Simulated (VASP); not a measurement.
Data:

```yaml
crystal:
  lattice:
    - [3.06139, 0.00000, 0.00000]
    - [0.00000, 3.06139, 0.00000]
    - [0.00000, 0.00000, 3.77477]
  atoms:
    - { symbol: Hg, position: [0.00000, 0.00000, 0.00000] }
    - { symbol: Pd, position: [0.50000, 0.50000, 0.50000] }
```

Method: PBE GGA, VASP's PBE PAW potentials (set 64) (plane waves; VASP). Run with 400 eV cut-off, 6×6×5 Γ-centred mesh, first-order Methfessel-Paxton smearing of 0.10 eV, potentials Hg Pd.

Question: Give the stress tensor in GPa (positive for a compressed cell).

Answer: 
```
2.49  0.00  0.00
0.00  2.49  0.00
0.00  0.00  2.03
```
The pressure is its mean diagonal, 2.34 GPa.

The structure comes from a computed database's HgPd entry (P4/mmm); how it stands against other phases isn't given here. The cell was not relaxed at this level. The run is one of a series of settings (KPOINTS 6×6×5 Γ-centred mesh against the base run), some of them coarse on purpose.
